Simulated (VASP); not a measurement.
```
CELL_PARAMETERS angstrom
      1.87341    -3.24483     0.00000
      1.87341     3.24483     0.00000
      0.00000     0.00000     5.58278
ATOMIC_POSITIONS crystal
  Mn 0.00000 0.00000 0.50000
  Mn 0.00000 0.00000 0.00000
  As 0.33333 0.66667 0.25000
  As 0.66667 0.33333 0.75000
```
Starting moments (μB, in the order of the record's atoms Mn Mn As As): 3.2 3.2 -0.1 -0.1.

Computed with RPBE GGA, VASP's PBE PAW potentials (set 64) (plane waves; VASP 6.6.1). Settings: 520 eV cut-off, 9×9×6 Γ-centred mesh, first-order Methfessel-Paxton smearing of 0.10 eV, potentials Mn_pv As.

**Question.** Give the stress tensor in GPa (positive for a compressed cell).

**Answer.** 
```
1.20  0.00  0.00
0.00  1.20  0.00
0.00  0.00  1.09
```
The pressure is its mean diagonal, 1.16 GPa.

The compound is MnAs in the NiAs type structure. It was relaxed first.
